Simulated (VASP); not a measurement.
All values below come from LDA (Ceperley-Alder, Perdew-Zunger), VASP's LDA PAW potentials (set 64) (plane waves; VASP).

VASP input:

### INCAR
```
ISMEAR=0
EDIFF=1E-7
ICHARG=11   # fixed density
LWAVE=F
LASPH=T
PREC=Accurate
ENCUT=520   # plane-wave cut-off (eV)
LREAL=F   # projection in real space or not
ALGO=Normal   # blocked Davidson
LCHARG=F
SIGMA=0.05   # width (eV)
LMAXMIX=6
LORBIT=11
NELM=100
SYSTEM=WO3
```

KPOINTS:
```
k-points along high-symmetry lines
15
Line-mode
Reciprocal
  0.000000   0.000000   0.000000 ! GAMMA
  0.000000   0.500000   0.000000 ! X

  0.000000   0.500000   0.000000 ! X
  0.500000   0.500000   0.000000 ! M

  0.500000   0.500000   0.000000 ! M
  0.000000   0.000000   0.000000 ! GAMMA

  0.000000   0.000000   0.000000 ! GAMMA
  0.500000   0.500000   0.500000 ! R

  0.500000   0.500000   0.500000 ! R
  0.000000   0.500000   0.000000 ! X

  0.500000   0.500000   0.500000 ! R
  0.500000   0.500000   0.000000 ! M
```

### POSCAR
```
WO3
1
    3.7894882992     0.0000000000     0.0000000000
   -0.0000000000     3.7894882992    -0.0000000000
   -0.0000000000    -0.0000000000     3.7894882992
W O
1 3
Direct
  0.0000000000   0.0000000000   0.0000000000
  0.5000000000   0.0000000000   0.0000000000
  0.0000000000   0.0000000000   0.5000000000
  0.0000000000   0.5000000000   0.0000000000
```

POTCAR, in this order: W_sv O (LDA.64 set). Program: vasp_std. Read from the step before: CHGCAR.

Output of the run:

File OUTCAR:
```
 ion  position               nearest neighbor table
   1  0.000  0.000  0.000-   2 1.89   3 1.89   4 1.89   3 1.89   4 1.89   2 1.89
   2  0.500  0.000  0.000-   1 1.89   1 1.89
   3  0.000  0.000  0.500-   1 1.89   1 1.89
   4  0.000  0.500  0.000-   1 1.89   1 1.89
  LATTYP: Found a simple cubic cell.
 ALAT       =     3.7894882992
 Subroutine PRICEL returns:
 Original cell was already a primitive cell.
 Subroutine GETGRP returns: Found 48 space group operations
The static configuration has the point symmetry O_h .
The dynamic configuration has the point symmetry O_h .
 Subroutine INISYM returns: Found 48 space group operations
   k-points           NKPTS =     90   k-points in BZ     NKDIM =     90   number of bands    NBANDS=     20
   number of dos      NEDOS =    301   number of ions     NIONS =      4
   total plane-waves  NPLWV =  21952
   dimension x,y,z NGX =    28 NGY =   28 NGZ =   28
   dimension x,y,z NGXF=    56 NGYF=   56 NGZF=   56
   ions per type =               1   3
   PREC   = accura    normal or accurate (medium, high low for compatibility)
   ISTART =      0    job   : 0-new  1-cont  2-samecut
   ICHARG =     11    charge: 1-file 2-atom 10-const
   ISPIN  =      1    spin polarized calculation?
   LNONCOLLINEAR =      F non collinear calculations
   LSORBIT =      F    spin-orbit coupling
   INIWAV =      1    electr: 0-lowe 1-rand  2-diag
   ENCUT  =  520.0 eV  38.22 Ry    6.18 a.u.   7.05  7.05  7.05*2*pi/ulx,y,z
   NELM   =    100;   NELMIN=  2; NELMDL= -5     # of ELM steps
   EDIFF  = 0.1E-06   stopping-criterion for ELM
   LREAL  =      F    real-space projection
   NLSPLINE    = F    spline interpolate recip. space projectors
   LMAXMIX     =    6 max onsite mixed and CHGCAR
   VOSKOWN=      0    Vosko Wilk Nusair interpolation
   EDIFFG = 0.1E-05   stopping-criterion for IOM
   NSW    =      0    number of steps for IOM
   NBLOCK =      1;   KBLOCK =      1    inner block; outer block
   IBRION =     -1    ionic relax: 0-MD 1-quasi-New 2-CG
   NFREE  =      0    steps in history (QN), initial steepest desc. (CG)
   ISIF   =      2    stress and relaxation
   ISYM   =      2    0-nonsym 1-usesym 2-fastsym
...
```

File OSZICAR:
```
       N       E                     dE             d eps       ncg     rms          rms(c)
DAV:   1     0.285003878010E+03    0.28500E+03   -0.17608E+04  3600   0.166E+03
DAV:   2    -0.209993814758E+02   -0.30600E+03   -0.29421E+03  4520   0.444E+02
DAV:   3    -0.378926593918E+02   -0.16893E+02   -0.16199E+02  4236   0.101E+02
DAV:   4    -0.382254766839E+02   -0.33282E+00   -0.33172E+00  4044   0.148E+01
DAV:   5    -0.382323710288E+02   -0.68943E-02   -0.68913E-02  4280   0.209E+00
DAV:   6    -0.382325996052E+02   -0.22858E-03   -0.22857E-03  4224   0.346E-01
DAV:   7    -0.382326077974E+02   -0.81922E-05   -0.81921E-05  4368   0.629E-02
DAV:   8    -0.382326081344E+02   -0.33703E-06   -0.33704E-06  3804   0.121E-02
DAV:   9    -0.382326081501E+02   -0.15715E-07   -0.15737E-07  3288   0.260E-03
   1 F= -.38232608E+02 E0= -.38232608E+02  d E =-.350028E-12
```

OUTCAR:
```
 val. band max:        1.4841046228   @ k =   0.5000   0.5000   0.5000

 cond. band min:       1.9910981651   @ k =   0.0000   0.0000   0.0000



 k-point     1 :       0.0000    0.0000    0.0000
  band No.  band energies     occupation
      1     -72.8544      2.00000
      2     -37.3318      2.00000
      3     -37.3318      2.00000
      4     -37.3318      2.00000
      5     -16.7507      2.00000
      6     -15.9253      2.00000
      7     -15.9253      2.00000
      8      -1.6644      2.00000
      9      -1.6644      2.00000
     10      -1.6644      2.00000
     11       0.2524      2.00000
     12       0.2524      2.00000
     13       0.2524      2.00000
     14       0.3955      2.00000
     15       0.3955      2.00000
     16       0.3955      2.00000
     17       1.9911      0.00000
     18       1.9911      0.00000
     19       1.9911      0.00000
     20       7.2553      0.00000

 k-point     2 :       0.0000    0.0357    0.0000
  band No.  band energies     occupation
      1     -72.8544      2.00000
      2     -37.3329      2.00000
      3     -37.3318      2.00000
      4     -37.3318      2.00000
      5     -16.7433      2.00000
      6     -15.9252      2.00000
      7     -15.9162      2.00000
      8      -1.7038      2.00000
      9      -1.6668      2.00000
     10      -1.6668      2.00000
     11       0.2048      2.00000
     12       0.2048      2.00000
     13       0.2482      2.00000
     14       0.3414      2.00000
     15       0.3771      2.00000
     16       0.3771      2.00000
     17       1.9918      0.00000
     18       2.0764      0.00000
     19       2.0764      0.00000
     20       7.2606      0.00000

 k-point     3 :       0.0000    0.0714    0.0000
  band No.  band energies     occupation
      1     -72.8544      2.00000
      2     -37.3359      2.00000
      3     -37.3317      2.00000
      4     -37.3317      2.00000
      5     -16.7222      2.00000
      6     -15.9243      2.00000
...
```

The density is held fixed in this step, so its total energy and stress have no physical meaning. Unless said otherwise, spin-orbit coupling is left out, though it shifts the bands of the heavy elements here.

The structure was generated: WO3 was put into the ReO3 type (Pm-3m), which need not be its known phase. It was relaxed first.
